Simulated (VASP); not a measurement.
# Zr2Pb3O7 in VASP: single point with LDA

Aim: the single point of Zr2Pb3O7 with LDA.

Everything below comes from runs of VASP 6.6.1. Logs are shortened: lines on timing, memory, paths and dates and some standing lists are left out, and cuts for length are marked.

## 1. The cell of the first run

The cell holds a slab with vacuum, 12 atoms: a = 4.160 Å, b = 4.160 Å, c = 26.320 Å, α = 90.00°, β = 90.00°, γ = 90.00°.

## 2. Single point, LDA

Input file INCAR:

```
SYSTEM = Zr2Pb3O7
PREC = Accurate
ENCUT = 520
EDIFF = 1E-6
ISMEAR = 0
SIGMA = 0.01
LREAL = .False.
LASPH = .True.
NELM = 80
ALGO = Normal
ISIF = 2
LWAVE = .False.
LCHARG = .True.
LDIPOL = .True.
IDIPOL = 3
DIPOL = 0.5 0.5 0.500
GGA = CA
LELF = .True.
LVHAR = .True.
LVACPOTAV = .True.
EFIELD = -0.1
NBANDS = 66
```

Input file KPOINTS:

```
regular mesh
0
Gamma
  6 6 1
  0 0 0
```

Input file POSCAR:

```
Zr2Pb3O7
1.0
    4.1600000000      0.0000000000      0.0000000000
    0.0000000000      4.1600000000      0.0000000000
    0.0000000000      0.0000000000     26.3200000000
Pb O Zr
3 7 2
Direct
    0.0000000000      0.0000000000      0.3419452888
    0.0000000000      0.0000000000      0.5000000000
    0.0000000000      0.0000000000      0.6580547112
    0.5000000000      0.5000000000      0.3419452888
    0.0000000000      0.5000000000      0.4209726444
    0.5000000000      0.0000000000      0.4209726444
    0.5000000000      0.5000000000      0.5000000000
    0.0000000000      0.5000000000      0.5790273556
    0.5000000000      0.0000000000      0.5790273556
    0.5000000000      0.5000000000      0.6580547112
    0.5000000000      0.5000000000      0.4209726444
    0.5000000000      0.5000000000      0.5790273556
```

Potentials or basis: VASP PAW LDA potentials, release 64 (Pb_d, O, Zr_sv).

Command:

```bash
$ cat potpaw_LDA.64/Pb_d/POTCAR potpaw_LDA.64/O/POTCAR potpaw_LDA.64/Zr_sv/POTCAR > POTCAR
$ mpirun -np 1 vasp_std > vasp.out
```

OUTCAR:

```text
SYSTEM = Zr2Pb3O7
   PREC = Accurate
   ENCUT = 520
   EDIFF = 1E-6
   ISMEAR = 0
   LREAL = .False.
   LASPH = .True.
   NELM = 80
   ISIF = 2
   GGA = CA

 ion  position               nearest neighbor table
   1  0.000  0.000  0.342-   5 2.94   6 2.94   5 2.94   6 2.94   4 2.94   4 2.94   4 2.94   4 2.94
                            11 3.60  11 3.60  11 3.60  11 3.60
   2  0.000  0.000  0.500-   5 2.94   6 2.94   8 2.94   9 2.94   5 2.94   8 2.94   6 2.94   9 2.94
                             7 2.94   7 2.94   7 2.94   7 2.94  12 3.60  11 3.60  11 3.60  11 3.60
   3  0.000  0.000  0.658-   8 2.94   9 2.94   8 2.94   9 2.94  10 2.94  10 2.94  10 2.94  10 2.94
                            12 3.60  12 3.60  12 3.60  12 3.60
   4  0.500  0.500  0.342-  11 2.08   1 2.94   1 2.94   1 2.94   1 2.94
   5  0.000  0.500  0.421-  11 2.08  11 2.08   2 2.94   2 2.94   1 2.94   1 2.94
   6  0.500  0.000  0.421-  11 2.08  11 2.08   2 2.94   2 2.94   1 2.94   1 2.94
   7  0.500  0.500  0.500-  11 2.08  12 2.08   2 2.94   2 2.94   2 2.94   2 2.94
   8  0.000  0.500  0.579-  12 2.08  12 2.08   2 2.94   2 2.94   3 2.94   3 2.94
   9  0.500  0.000  0.579-  12 2.08  12 2.08   2 2.94   2 2.94   3 2.94   3 2.94
  10  0.500  0.500  0.658-  12 2.08   3 2.94   3 2.94   3 2.94   3 2.94
  11  0.500  0.500  0.421-   7 2.08   4 2.08   6 2.08   5 2.08   6 2.08   5 2.08   2 3.60   2 3.60
                             2 3.60   2 3.60   1 3.60   1 3.60   1 3.60   1 3.60
  12  0.500  0.500  0.579-   7 2.08  10 2.08   9 2.08   8 2.08   9 2.08   8 2.08   2 3.60   2 3.60
                             2 3.60   2 3.60   3 3.60   3 3.60   3 3.60   3 3.60

  LATTYP: Found a simple tetragonal cell.
 ALAT       =     4.1600000000
 C/A-ratio  =     6.3269230769

  Lattice vectors:

 A1 = (   4.1600000000,   0.0000000000,   0.0000000000)
 A2 = (   0.0000000000,   4.1600000000,   0.0000000000)
 A3 = (   0.0000000000,   0.0000000000,  26.3200000000)

Analysis of symmetry for initial positions (statically):
=====================================================================
 Subroutine PRICEL returns:
 Original cell was already a primitive cell.

 Routine SETGRP: Setting up the symmetry group for a
 simple tetragonal supercell.

 Subroutine GETGRP returns: Found 16 space group operations
 (whereof 16 operations were pure point group operations)
 out of a pool of 16 trial point group operations.

The static configuration has the point symmetry D_4h.

Analysis of symmetry for dynamics (positions and initial velocities):
=====================================================================
 An external electric field (EFIELD) may reduce the allowed symmetry operations
 Subroutine PRICEL returns:
 Original cell was already a primitive cell.

 Routine SETGRP: Setting up the symmetry group for a
 simple tetragonal supercell.

 Subroutine GETGRP returns: Found  8 space group operations
 (whereof  8 operations were pure point group operations)
 out of a pool of 16 trial point group operations.

The dynamic configuration has the point symmetry C_4v.

 Subroutine INISYM returns: Found  8 space group operations
 (whereof  8 operations are pure point group operations),
 and found     1 'primitive' translations

----------------------------------------------------------------------------------------

                                     Primitive cell

  volume of cell :     455.4834

  direct lattice vectors                    reciprocal lattice vectors
     4.160000000  0.000000000  0.000000000     0.240384615  0.000000000  0.000000000
     0.000000000  4.160000000  0.000000000     0.000000000  0.240384615  0.000000000
     0.000000000  0.000000000 26.320000000     0.000000000  0.000000000  0.037993921

  length of vectors
     4.160000000  4.160000000 26.320000000     0.240384615  0.240384615  0.037993921

  position of ions in fractional coordinates (direct lattice)
     0.000000000  0.000000000  0.341945289
     0.000000000  0.000000000  0.500000000
     0.000000000  0.000000000  0.658054711
     0.500000000  0.500000000  0.341945289
     0.000000000  0.500000000  0.420972644
     0.500000000  0.000000000  0.420972644
     0.500000000  0.500000000  0.500000000
     0.000000000  0.500000000  0.579027356
     0.500000000  0.000000000  0.579027356
     0.500000000  0.500000000  0.658054711
     0.500000000  0.500000000  0.420972644
     0.500000000  0.500000000  0.579027356

  ion indices of the primitive-cell ions
   primitive index   ion index
                 1           1
                 2           2
                 3           3
                 4           4
                 5           5
                 6           6
                 7           7
                 8           8
                 9           9
                10          10
                11          11
                12          12

----------------------------------------------------------------------------------------

 KPOINTS: regular mesh

Automatic generation of k-mesh.
 Grid dimensions read from file:
 generate k-points for:    6    6    1

 Generating k-lattice:

  Cartesian coordinates                     Fractional coordinates (reciprocal lattice)
     0.040064103  0.000000000  0.000000000     0.166666667  0.000000000  0.000000000
     0.000000000  0.040064103  0.000000000     0.000000000  0.166666667  0.000000000
     0.000000000  0.000000000  0.037993921     0.000000000  0.000000000  1.000000000

  Length of vectors
     0.040064103  0.040064103  0.037993921

  Shift w.r.t. Gamma in fractional coordinates (k-lattice)
     0.000000000  0.000000000  0.000000000

 Subroutine IBZKPT returns following result:
 ===========================================

 Found     10 irreducible k-points:

 Following reciprocal coordinates:
            Coordinates               Weight
  0.000000  0.000000  0.000000      1.000000
  0.166667  0.000000  0.000000      4.000000
  0.333333  0.000000  0.000000      4.000000
  0.500000  0.000000  0.000000      2.000000
  0.166667  0.166667  0.000000      4.000000
  0.333333  0.166667  0.000000      8.000000
  0.500000  0.166667  0.000000      4.000000
  0.333333  0.333333  0.000000      4.000000
  0.500000  0.333333  0.000000      4.000000
  0.500000  0.500000  0.000000      1.000000
   k-points           NKPTS =     10   k-points in BZ     NKDIM =     10   number of bands    NBANDS=     66
   number of dos      NEDOS =    301   number of ions     NIONS =     12
   total plane-waves  NPLWV = 200704
   dimension x,y,z NGX =    32 NGY =   32 NGZ =  196
   dimension x,y,z NGXF=    64 NGYF=   64 NGZF=  392
   ions per type =               3   7   2
   NGX,Y,Z   is equivalent  to a cutoff of  12.79, 12.79, 12.38 a.u.
   NGXF,Y,Z  is equivalent  to a cutoff of  25.58, 25.58, 24.76 a.u.
 SYSTEM =  Zr2Pb3O7
   PREC   = accura    normal or accurate (medium, high low for compatibility)
   ISTART =      0    job   : 0-new  1-cont  2-samecut
   ICHARG =      2    charge: 1-file 2-atom 10-const
   ISPIN  =      1    spin polarized calculation?
   LNONCOLLINEAR =      F non collinear calculations
   LSORBIT =      F    spin-orbit coupling
   LASPH  =      T    aspherical Exc in radial PAW
   ENCUT  =  520.0 eV  38.22 Ry    6.18 a.u.   7.73  7.73 48.94*2*pi/ulx,y,z
   NELM   =     80;   NELMIN=  2; NELMDL= -5     # of ELM steps
   EDIFF  = 0.1E-05   stopping-criterion for ELM
   LREAL  =      F    real-space projection
   EDIFFG = 0.1E-04   stopping-criterion for IOM
   NSW    =      0    number of steps for IOM
   IBRION =     -1    ionic relax: 0-MD 1-quasi-New 2-CG
   NFREE  =      0    steps in history (QN), initial steepest desc. (CG)
   ISIF   =      2    stress and relaxation
   ISYM   =      2    0-nonsym 1-usesym 2-fastsym
   POTIM  = 0.5000    time-step for ionic-motion
   TEBEG  =    0.0;   TEEND  =   0.0 temperature during run
   PSTRESS=    0.0 pullay stress
   NELECT =     108.0000    total number of electrons
   NUPDOWN=      -1.0000    fix difference up-down
   EMIN   =  10.00;   EMAX   =-10.00  energy-range for DOS
   EFERMI =   0.00;   METHOD = LEGACY
   ISMEAR =     0;   SIGMA  =   0.01  broadening in eV -4-tet -1-fermi 0-gaus
   EFERMI_NEDOS =   21; number of points for ismear=-14 and -15
   IALGO  =     38    algorithm
   IMIX   =      4    mixing-type and parameters
     AMIX     =   0.40;   BMIX     =  1.00
     AMIX_MAG =   1.60;   BMIX_MAG =  1.00
  volume/ion in A,a.u.               =      37.96       256.15
  Fermi-wavevector in a.u.,A,eV,Ry     =   1.013270  1.914803 13.969324  1.026716
  Thomas-Fermi vector in A             =   2.146429
   LORBIT       =      0    0 simple, 1 ext, 2 COOP (PROOUT), +10 PAW based schemes
   GGA     = CA    functional components
   LHFCALC =     F    Hartree Fock is set to
   AEXX    =    0.0000 exact exchange contribution
   IVDW    =     0    specifies the selected vdW correction
   LEPSILON=     F    determine dielectric tensor
   LRPA    =     F    only Hartree local field effects (RPA)
 non-spin polarized calculation
 Gauss-broadening in eV      SIGMA  =   0.01
  energy-cutoff  :      520.00
  volume of cell :      455.48
 maximum number of plane-waves:     12276
 NGX is ok and might be reduce to    32
   NGX = 15   NGY = 15   NGZ = 97

 dipolmoment           0.000000      0.000000      0.000000 electrons x Angstroem

 number of electron     107.9999989 magnetization

 dipolmoment           0.000000      0.000000     -0.092457 electrons x Angstroem

 Free energy of the ion-electron system (eV)
  ---------------------------------------------------
  ext. energy  EPLUGINS =         0.00000000
  ---------------------------------------------------
  free energy    TOTEN  =       -95.50974202 eV

  energy without entropy =      -95.50974202  energy(sigma->0) =      -95.50974202

 E-fermi :  -0.7052     XC(G=0):  -5.0721

 val. band max:       -0.7767808816   @ k =   0.5000   0.0000   0.0000
 cond. band min:       0.8290121949   @ k =   0.0000   0.0000   0.0000
 fundamental gap:      1.6057930765
 Fermi energy:        -0.7052335333

 k-point     1 :       0.0000    0.0000    0.0000
  band No.  band energies     occupation
      1     -47.6459      2.00000
      2     -47.5869      2.00000
      3     -26.1416      2.00000
      4     -26.0286      2.00000
      5     -26.0286      2.00000
      6     -25.9879      2.00000
[... 58 lines left out ...]
     65       4.4734      0.00000
     66       4.4741      0.00000

 k-point     2 :       0.1667    0.0000    0.0000
  band No.  band energies     occupation
      1     -47.6449      2.00000
      2     -47.5859      2.00000
      3     -26.1391      2.00000
      4     -26.1028      2.00000
      5     -26.0441      2.00000
      6     -26.0268      2.00000
[... 58 lines left out ...]
     65       3.7930      0.00000
     66       4.0488      0.00000

 k-point     3 :       0.3333    0.0000    0.0000
  band No.  band energies     occupation
      1     -47.6429      2.00000
      2     -47.5839      2.00000
      3     -26.2439      2.00000
      4     -26.1852      2.00000
      5     -26.1339      2.00000
      6     -26.0231      2.00000
[... 472 lines left out ...]
     65       5.1707      0.00000
     66       5.4148      0.00000

 k-point    10 :       0.5000    0.5000    0.0000
  band No.  band energies     occupation
      1     -47.6381      2.00000
      2     -47.5790      2.00000
      3     -26.3016      2.00000
      4     -26.3016      2.00000
      5     -26.2429      2.00000
      6     -26.2429      2.00000
[... 58 lines left out ...]
     65       5.1564      0.00000
     66       5.7818      0.00000

------------------------ aborting loop because EDIFF is reached ----------------------------------------

  FORCE on cell =-STRESS in cart. coord.  units (eV):
  Direction    XX          YY          ZZ          XY          YZ          ZX
  --------------------------------------------------------------------------------------
  -------------------------------------------------------------------------------------
  Total      -13.1281673    -13.1281673     -7.3640374      0.0000000      0.0000000      0.0000000
  in kB      -46.1787462    -46.1787462    -25.9032358      0.0000000      0.0000000      0.0000000
  external PRESSURE =     -39.4202427 kB  Pullay stress =       0.0000000 kB

 VOLUME and BASIS-vectors are now :
 -----------------------------------------------------------------------------
  energy-cutoff  :      520.00
  volume of cell :      455.48
      direct lattice vectors                 reciprocal lattice vectors
     4.160000000  0.000000000  0.000000000     0.240384615  0.000000000  0.000000000
     0.000000000  4.160000000  0.000000000     0.000000000  0.240384615  0.000000000
     0.000000000  0.000000000 26.320000000     0.000000000  0.000000000  0.037993921

 POSITION                                       TOTAL-FORCE (eV/Angst)
 -----------------------------------------------------------------------------------
      0.00000      0.00000      9.00000         0.000000     -0.000000      1.416855
      0.00000      0.00000     13.16000         0.000000     -0.000000      0.051959
      0.00000      0.00000     17.32000         0.000000     -0.000000     -1.325611
      2.08000      2.08000      9.00000        -0.000000     -0.000000     -0.045310
      0.00000      2.08000     11.08000         0.000000     -0.000000     -0.018596
      2.08000      0.00000     11.08000         0.000000     -0.000000     -0.018596
      2.08000      2.08000     13.16000        -0.000000     -0.000000     -0.070217
      0.00000      2.08000     15.24000         0.000000     -0.000000     -0.042961
      2.08000      0.00000     15.24000         0.000000     -0.000000     -0.042961
      2.08000      2.08000     17.32000        -0.000000     -0.000000     -0.054345
      2.08000      2.08000     11.08000         0.000000      0.000000     -0.980013
      2.08000      2.08000     15.24000         0.000000     -0.000000      1.129796
 -----------------------------------------------------------------------------------
    total drift:                                0.000000      0.000000     -0.000016

  FREE ENERGIE OF THE ION-ELECTRON SYSTEM (eV)
  ---------------------------------------------------
  free  energy   TOTEN  =       -95.5097420212 eV

  energy  without entropy=      -95.5097420212  energy(sigma->0) =      -95.50974202

 vacuum level on the upper side and lower side of the slab         4.601         3.523
```

It took 5.3 min on 1 thread of Intel Xeon 6975P-C (Granite Rapids), shared host; peak memory 0.52 GiB.

Results:

- Free energy: -95.5097 eV
- Largest force: 1.417 eV/Å
- Band gap on the k mesh: 1.61 eV, indirect (least direct gap 1.62 eV)

Forces in eV/Å, atoms in the order of the input:
```
Pb   0.000  0.000  1.417
Pb   0.000  0.000  0.052
Pb   0.000  0.000 -1.326
O    0.000  0.000 -0.045
O    0.000  0.000 -0.019
O    0.000  0.000 -0.019
O    0.000  0.000 -0.070
O    0.000  0.000 -0.043
O    0.000  0.000 -0.043
O    0.000  0.000 -0.054
Zr   0.000  0.000 -0.980
Zr   0.000  0.000  1.130
```

Caveat: spin-orbit coupling is left out, which moves the levels of the heavy elements.
